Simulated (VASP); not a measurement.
# Li2SbCN (Cm) in VASP: notebook

Runs on Li2SbCN. Level: PBEsol. Tasks: single point.

Everything below comes from runs of VASP 6.6.1. Logs are shortened: lines on timing, memory, paths and dates and some standing lists are left out, and cuts for length are marked.

## 1. The cell of the first run

The structure is monoclinic, space group Cm (No. 8). The conventional cell has a = 7.129 Å, b = 7.129 Å, c = 6.071 Å, α = 90.00°, β = 125.96°, γ = 90.00°. Within 3.4 Å of Li (site symmetry 1) lie 2 N at 2.45 to 2.82 Å and 2 Sb at 2.68 Å and 2 C at 3.07 to 3.32 Å and 1 Li at 3.37 Å. Within 1.6 Å of C (site symmetry m) lie 1 N at 1.19 Å. Within 2.7 Å of Sb (site symmetry m) lie 1 C at 2.05 Å and 4 Li at 2.68 Å. N (site symmetry m) has 1 C at 1.19 Å within 1.6 Å.

## 2. Single point, PBEsol (atoms displaced along a vibrational mode)

Input file INCAR:

```
SYSTEM = Li2SbCN
  PREC = Accurate
  ENCUT = 520
  EDIFF = 1E-7
  ISMEAR = 0
  SIGMA = 0.02
  LREAL = .False.
  LASPH = .True.
  NELM = 100
  ALGO = Normal
  ISIF = 2
  LWAVE = .False.
  LCHARG = .False.
  GGA = PS
  NBANDS = 18
```

Input file KPOINTS:

```
regular mesh
0
Gamma
  8 8 8
  0 0 0
```

Input file POSCAR:

```
Li2SbCN
1.0
   -2.5206446099      2.5206446099      4.9141274656
    2.5206446099     -2.5206446099      4.9141274656
    2.5206446099      2.5206446099     -4.9141274656
Li C Sb N
2 1 1 1
Direct
    0.7629807721      0.2905073030      0.5280126896
    0.2905073030      0.7629807721      0.5280126896
    0.9589359386      0.9589359386     -0.0067227206
    0.1709811018      0.1709811018     -0.0002274439
    0.8311240684      0.8311240684     -0.0200168466
```

Potentials or basis: VASP PAW PBE potentials, release 64 (Li_sv, C, Sb, N).

The run is started by

```
$ cat potpaw_PBE.64/Li_sv/POTCAR potpaw_PBE.64/C/POTCAR potpaw_PBE.64/Sb/POTCAR potpaw_PBE.64/N/POTCAR > POTCAR
$ mpirun -np 1 vasp_std > vasp.out
```

OUTCAR:

```text
SYSTEM = Li2SbCN
   PREC = Accurate
   ENCUT = 520
   EDIFF = 1E-7
   ISMEAR = 0
   LREAL = .False.
   LASPH = .True.
   NELM = 100
   ISIF = 2
   GGA = PS

 ion  position               nearest neighbor table
   1  0.763  0.291  0.528-   4 2.68   4 2.68
   2  0.291  0.763  0.528-   4 2.68   4 2.68
   3  0.959  0.959  0.993-   5 1.19   4 2.05
   4  0.171  0.171  1.000-   3 2.05   2 2.68   1 2.68   2 2.68   1 2.68
   5  0.831  0.831  0.980-   3 1.19

  LATTYP: Found a body centered tetragonal cell.
 ALAT       =     5.0412892198
 C/A-ratio  =     1.9495518909

  Lattice vectors:

 A1 = (  -2.5206446099,   2.5206446099,   4.9141274656)
 A2 = (   2.5206446099,  -2.5206446099,   4.9141274656)
 A3 = (   2.5206446099,   2.5206446099,  -4.9141274656)

Analysis of symmetry for initial positions (statically):
=====================================================================
 Subroutine PRICEL returns:
 Original cell was already a primitive cell.

 Routine SETGRP: Setting up the symmetry group for a
 body centered tetragonal supercell.

 Subroutine GETGRP returns: Found  2 space group operations
 (whereof  2 operations were pure point group operations)
 out of a pool of 16 trial point group operations.

The static configuration has the point symmetry C_1h.

Analysis of symmetry for dynamics (positions and initial velocities):
=====================================================================
 Subroutine PRICEL returns:
 Original cell was already a primitive cell.

 Routine SETGRP: Setting up the symmetry group for a
 body centered tetragonal supercell.

 Subroutine GETGRP returns: Found  2 space group operations
 (whereof  2 operations were pure point group operations)
 out of a pool of 16 trial point group operations.

The dynamic configuration has the point symmetry C_1h.

 Subroutine INISYM returns: Found  2 space group operations
 (whereof  2 operations are pure point group operations),
 and found     1 'primitive' translations

----------------------------------------------------------------------------------------

                                     Primitive cell

  volume of cell :     124.8906

  direct lattice vectors                    reciprocal lattice vectors
    -2.520644610  2.520644610  4.914127466     0.000000000  0.198361958  0.101747462
     2.520644610 -2.520644610  4.914127466     0.198361958  0.000000000  0.101747462
     2.520644610  2.520644610 -4.914127466     0.198361958  0.198361958  0.000000000

  length of vectors
     6.070909919  6.070909919  6.070909919     0.222934996  0.222934996  0.280526171

  position of ions in fractional coordinates (direct lattice)
     0.762980772  0.290507303  0.528012690
     0.290507303  0.762980772  0.528012690
     0.958935939  0.958935939  0.993277279
     0.170981102  0.170981102  0.999772556
     0.831124068  0.831124068  0.979983153

  ion indices of the primitive-cell ions
   primitive index   ion index
                 1           1
                 2           2
                 3           3
                 4           4
                 5           5

----------------------------------------------------------------------------------------

 KPOINTS: regular mesh

Automatic generation of k-mesh.
 Grid dimensions read from file:
 generate k-points for:    8    8    8

 Generating k-lattice:

  Cartesian coordinates                     Fractional coordinates (reciprocal lattice)
     0.000000000  0.024795245  0.012718433     0.125000000  0.000000000 -0.000000000
     0.024795245  0.000000000  0.012718433     0.000000000  0.125000000 -0.000000000
     0.024795245  0.024795245  0.000000000     0.000000000  0.000000000  0.125000000

  Length of vectors
     0.027866875  0.027866875  0.035065771

  Shift w.r.t. Gamma in fractional coordinates (k-lattice)
     0.000000000  0.000000000  0.000000000

 Subroutine IBZKPT returns following result:
 ===========================================

 Found    150 irreducible k-points:

 Following reciprocal coordinates:
            Coordinates               Weight
  0.000000  0.000000  0.000000      1.000000
  0.125000  0.000000  0.000000      4.000000
  0.000000  0.125000 -0.125000      4.000000
  0.250000  0.000000  0.000000      4.000000
  0.000000  0.250000 -0.250000      4.000000
  0.375000  0.000000  0.000000      4.000000
[... 16 lines left out ...]
  0.125000  0.500000  0.375000      4.000000
 -0.375000  0.000000  0.500000      4.000000
 [... further k-points ...]
   k-points           NKPTS =    150   k-points in BZ     NKDIM =    150   number of bands    NBANDS=     18
   number of dos      NEDOS =    301   number of ions     NIONS =      5
   total plane-waves  NPLWV = 110592
   dimension x,y,z NGX =    48 NGY =   48 NGZ =   48
   dimension x,y,z NGXF=    96 NGYF=   96 NGZF=   96
   ions per type =               2   1   1   1
   NGX,Y,Z   is equivalent  to a cutoff of  13.14, 13.14, 13.14 a.u.
   NGXF,Y,Z  is equivalent  to a cutoff of  26.29, 26.29, 26.29 a.u.
 SYSTEM =  Li2SbCN
   PREC   = accura    normal or accurate (medium, high low for compatibility)
   ISTART =      0    job   : 0-new  1-cont  2-samecut
   ICHARG =      2    charge: 1-file 2-atom 10-const
   ISPIN  =      1    spin polarized calculation?
   LNONCOLLINEAR =      F non collinear calculations
   LSORBIT =      F    spin-orbit coupling
   LASPH  =      T    aspherical Exc in radial PAW
   ENCUT  =  520.0 eV  38.22 Ry    6.18 a.u.  11.29 11.29 11.29*2*pi/ulx,y,z
   NELM   =    100;   NELMIN=  2; NELMDL= -5     # of ELM steps
   EDIFF  = 0.1E-06   stopping-criterion for ELM
   LREAL  =      F    real-space projection
   EDIFFG = 0.1E-05   stopping-criterion for IOM
   NSW    =      0    number of steps for IOM
   IBRION =     -1    ionic relax: 0-MD 1-quasi-New 2-CG
   NFREE  =      0    steps in history (QN), initial steepest desc. (CG)
   ISIF   =      2    stress and relaxation
   ISYM   =      2    0-nonsym 1-usesym 2-fastsym
   POTIM  = 0.5000    time-step for ionic-motion
   TEBEG  =    0.0;   TEEND  =   0.0 temperature during run
   PSTRESS=    0.0 pullay stress
   NELECT =      20.0000    total number of electrons
   NUPDOWN=      -1.0000    fix difference up-down
   EMIN   =  10.00;   EMAX   =-10.00  energy-range for DOS
   EFERMI =   0.00;   METHOD = LEGACY
   ISMEAR =     0;   SIGMA  =   0.02  broadening in eV -4-tet -1-fermi 0-gaus
   EFERMI_NEDOS =   21; number of points for ismear=-14 and -15
   IALGO  =     38    algorithm
   IMIX   =      4    mixing-type and parameters
     AMIX     =   0.40;   BMIX     =  1.00
     AMIX_MAG =   1.60;   BMIX_MAG =  1.00
  volume/ion in A,a.u.               =      24.98       168.56
  Fermi-wavevector in a.u.,A,eV,Ry     =   0.889013  1.679992 10.753293  0.790345
  Thomas-Fermi vector in A             =   2.010518
   LORBIT       =      0    0 simple, 1 ext, 2 COOP (PROOUT), +10 PAW based schemes
   GGA     = PS    functional components
   LHFCALC =     F    Hartree Fock is set to
   AEXX    =    0.0000 exact exchange contribution
   IVDW    =     0    specifies the selected vdW correction
   LEPSILON=     F    determine dielectric tensor
   LRPA    =     F    only Hartree local field effects (RPA)
 non-spin polarized calculation
 Gauss-broadening in eV      SIGMA  =   0.02
  energy-cutoff  :      520.00
  volume of cell :      124.89
 maximum number of plane-waves:      3411
 NGX is ok and might be reduce to    48
   NGX = 23   NGY = 23   NGZ = 23

 number of electron      20.0000003 magnetization

 Free energy of the ion-electron system (eV)
  ---------------------------------------------------
  ext. energy  EPLUGINS =         0.00000000
  ---------------------------------------------------
  free energy    TOTEN  =       -26.63190967 eV

  energy without entropy =      -26.63190967  energy(sigma->0) =      -26.63190967

 E-fermi :   0.7713     XC(G=0):  -6.8460

 val. band max:        0.5609107011   @ k =   0.5000   0.5000   0.5000
 cond. band min:       2.4050097323   @ k =   0.5000   0.5000   0.5000
 fundamental gap:      1.8440990312
 Fermi energy:         0.7713472109

 k-point     1 :       0.0000    0.0000    0.0000
  band No.  band energies     occupation
      1     -44.7736      2.00000
      2     -44.7710      2.00000
      3     -17.5887      2.00000
      4      -9.1769      2.00000
      5      -5.6714      2.00000
      6      -4.0577      2.00000
[... 10 lines left out ...]
     17       8.1530      0.00000
     18       8.1944      0.00000

 k-point     2 :       0.1250    0.0000    0.0000
  band No.  band energies     occupation
      1     -44.7735      2.00000
      2     -44.7711      2.00000
      3     -17.5881      2.00000
      4      -9.1828      2.00000
      5      -5.6259      2.00000
      6      -4.0872      2.00000
[... 10 lines left out ...]
     17       7.8771      0.00000
     18       7.9693      0.00000

 k-point     3 :       0.0000    0.1250   -0.1250
  band No.  band energies     occupation
      1     -44.7735      2.00000
      2     -44.7711      2.00000
      3     -17.5881      2.00000
      4      -9.1807      2.00000
      5      -5.6365      2.00000
      6      -4.0815      2.00000
[... 10 lines left out ...]
     17       7.8477      0.00000
     18       7.9527      0.00000

 k-point     4 :       0.2500    0.0000    0.0000
  band No.  band energies     occupation
      1     -44.7732      2.00000
      2     -44.7713      2.00000
      3     -17.5865      2.00000
      4      -9.1965      2.00000
      5      -5.5045      2.00000
      6      -4.1812      2.00000
[... 375 lines left out ...]
      4      -9.2092      2.00000
      5      -5.2871      2.00000
      6      -4.3585      2.00000
[... 10 lines left out ...]
     17       7.1988      0.00000
     18       8.5534      0.00000

 k-point    23 :       0.1250    0.5000    0.3750
  band No.  band energies     occupation
      1     -44.7726      2.00000
      2     -44.7718      2.00000
      3     -17.5843      2.00000
      4      -9.1975      2.00000
      5      -5.3816      2.00000
      6      -4.2813      2.00000
[... 10 lines left out ...]
     17       7.1390      0.00000
     18       8.5445      0.00000

 k-point    24 :      -0.3750    0.0000    0.5000
  band No.  band energies     occupation
      1     -44.7726      2.00000
      2     -44.7718      2.00000
      3     -17.5843      2.00000
      4      -9.1977      2.00000
      5      -5.3805      2.00000
      6      -4.2719      2.00000
[... 10 lines left out ...]
     17       7.1671      0.00000
     18       8.4288      0.00000

 [... further k-points ...]

------------------------ aborting loop because EDIFF is reached ----------------------------------------

  FORCE on cell =-STRESS in cart. coord.  units (eV):
  Direction    XX          YY          ZZ          XY          YZ          ZX
  --------------------------------------------------------------------------------------
  -------------------------------------------------------------------------------------
  Total        0.0244452      0.0244452      0.2983226      0.0103891     -0.0303832     -0.0303811
  in kB        0.3135995      0.3135995      3.8270762      0.1332776     -0.3897756     -0.3897479
  external PRESSURE =       1.4847584 kB  Pullay stress =       0.0000000 kB

 VOLUME and BASIS-vectors are now :
 -----------------------------------------------------------------------------
  energy-cutoff  :      520.00
  volume of cell :      124.89
      direct lattice vectors                 reciprocal lattice vectors
    -2.520644610  2.520644610  4.914127466     0.000000000  0.198361958  0.101747462
     2.520644610 -2.520644610  4.914127466     0.198361958  0.000000000  0.101747462
     2.520644610  2.520644610 -4.914127466     0.198361958  0.198361958  0.000000000

 POSITION                                       TOTAL-FORCE (eV/Angst)
 -----------------------------------------------------------------------------------
      0.13999      2.52187      2.58225         0.176975      0.002359      0.004568
      2.52187      0.13999      2.58225         0.002359      0.176975      0.004568
      2.50370      2.50370      4.54358        -0.038999     -0.038999     -0.072766
      2.52007      2.52007     -3.23256        -0.012561     -0.012561      0.128399
      2.47019      2.47019      3.35274        -0.127775     -0.127775     -0.064769
 -----------------------------------------------------------------------------------
    total drift:                                0.000135      0.000135      0.000488

  FREE ENERGIE OF THE ION-ELECTRON SYSTEM (eV)
  ---------------------------------------------------
  free  energy   TOTEN  =       -26.6319096732 eV

  energy  without entropy=      -26.6319096732  energy(sigma->0) =      -26.63190967
```

It took 3.8 min on 1 thread of Intel Xeon 6975P-C (Granite Rapids), shared host; peak memory 0.58 GiB.

Results:

```yaml
Free_energy: -26.6319 eV
Largest_force: 0.192 eV/Å
Band_gap_on_the_k_mesh: 1.84 eV
```

Forces on the atoms (eV/Å):
```
Li   0.177  0.002  0.005
Li   0.002  0.177  0.005
C   -0.039 -0.039 -0.073
Sb  -0.013 -0.013  0.128
N   -0.128 -0.128 -0.065
```

Levels at points of the mesh, in eV from the valence-band top:
```tsv
k point	band 6	band 7	band 8	band 9	band 10	band 11	band 12	band 13	band 14	band 15
(0.00, 0.00, 0.00)	-4.62	-4.61	-3.54	-0.71	-0.71	2.26	3.55	3.94	3.98	4.97
(0.50, 0.00, 0.00)	-4.95	-4.65	-3.91	-0.89	-0.24	2.93	3.13	3.38	3.93	6.10
(0.00, 0.50, 0.50)	-4.86	-4.64	-3.92	-0.86	-0.33	2.98	3.31	3.36	3.90	6.03
(0.50, 0.50, 0.00)	-4.88	-4.68	-4.09	-1.16	-0.42	2.90	3.12	3.96	4.75	5.29
(0.00, 0.00, 0.50)	-4.88	-4.70	-4.09	-1.16	-0.41	2.90	3.13	3.93	4.81	5.23
(0.50, 0.50, 0.50)	-4.76	-4.75	-4.50	0.00	0.00	1.84	2.88	2.88	4.54	5.75
```

Caveat: the cell differs from its parent crystal (atoms displaced along a vibrational mode); the cutoff is under 1.25 times the usual one of these potentials, so pressure, stress and relaxed cells hold a basis-set (Pulay) error; the PAW data sets were made with another functional, which shifts forces and pressure a little; spin-orbit coupling is left out, which moves the levels of the heavy elements.

## 3. Single point, PBEsol (atoms displaced along a vibrational mode)

Input file INCAR:

```
SYSTEM = Li2SbCN
PREC     = Accurate       ! precision mode
ENCUT    = 520            ! plane-wave cutoff, eV
EDIFF    = 1E-6           ! SCF threshold, eV
ISMEAR   = 0              ! smearing method
SIGMA    = 0.02           ! smearing width, eV
LREAL    = .False.        ! projectors in reciprocal space
LASPH    = .True.         ! aspherical terms in the spheres
NELM     = 80             ! most SCF steps
ALGO     = Normal         ! electronic algorithm
ISIF     = 2              ! what is computed and relaxed
LWAVE    = .False.        ! write WAVECAR
LCHARG   = .True.         ! write CHGCAR
GGA      = PS             ! functional
LELF     = .True.         ! ELF
LVHAR    = .True.       
NBANDS   = 18             ! bands
```

KPOINTS is that of step 2.

Input file POSCAR:

```
Li2SbCN
1.0
   -2.5206446099      2.5206446099      4.9141274656
    2.5206446099     -2.5206446099      4.9141274656
    2.5206446099      2.5206446099     -4.9141274656
Li C Sb N
2 1 1 1
Direct
    0.7632933027      0.3262110876      0.5640290048
    0.3262110876      0.7632933027      0.5640290048
    0.9546141897      0.9546141897     -0.0153662184
    0.1708348879      0.1708348879     -0.0005198717
    0.8182560957      0.8182560957     -0.0457527921
```

Potentials or basis: VASP PAW PBE potentials, release 64 (Li_sv, C, Sb, N).

The run is started by

```
$ cat potpaw_PBE.64/Li_sv/POTCAR potpaw_PBE.64/C/POTCAR potpaw_PBE.64/Sb/POTCAR potpaw_PBE.64/N/POTCAR > POTCAR
$ mpirun -np 1 vasp_std > vasp.out
```

Wall time 4.3 min (1 thread of Intel Xeon 6975P-C (Granite Rapids), shared host); peak memory 0.58 GiB.

The run converged. Its results:

- Free energy: -26.7463 eV
- Largest force: 0.393 eV/Å
- Band gap on the k mesh: 1.84 eV

Forces on the atoms (eV/Å):
```
Li   0.284  0.013 -0.041
Li   0.013  0.284 -0.041
C   -0.102 -0.102 -0.325
Sb  -0.021 -0.021  0.102
N   -0.174 -0.174  0.306
```

Levels at points of the mesh, in eV from the valence-band top:
| k point | band 7 | band 8 | band 9 | band 10 | band 11 | band 12 | band 13 | band 14 |
| --- | --- | --- | --- | --- | --- | --- | --- | --- |
| (0.00, 0.00, 0.00) | -4.67 | -3.66 | -0.71 | -0.70 | 2.25 | 3.46 | 3.80 | 4.00 |
| (0.50, 0.00, 0.00) | -4.74 | -3.99 | -0.96 | -0.20 | 2.85 | 2.96 | 3.32 | 3.96 |
| (0.00, 0.50, 0.50) | -4.69 | -4.00 | -0.90 | -0.40 | 2.96 | 3.22 | 3.39 | 3.89 |
| (0.50, 0.50, 0.00) | -4.71 | -4.16 | -1.17 | -0.51 | 2.80 | 3.06 | 3.88 | 4.57 |
| (0.00, 0.00, 0.50) | -4.81 | -4.16 | -1.19 | -0.48 | 2.81 | 3.14 | 3.69 | 4.82 |
| (0.50, 0.50, 0.50) | -4.80 | -4.53 | -0.02 | 0.00 | 1.84 | 2.77 | 2.79 | 4.43 |

Caveat: the cell differs from its parent crystal (atoms displaced along a vibrational mode); the cutoff is under 1.25 times the usual one of these potentials, so pressure, stress and relaxed cells hold a basis-set (Pulay) error; the PAW data sets were made with another functional, which shifts forces and pressure a little; spin-orbit coupling is left out, which moves the levels of the heavy elements. A k mesh can miss the band edges.
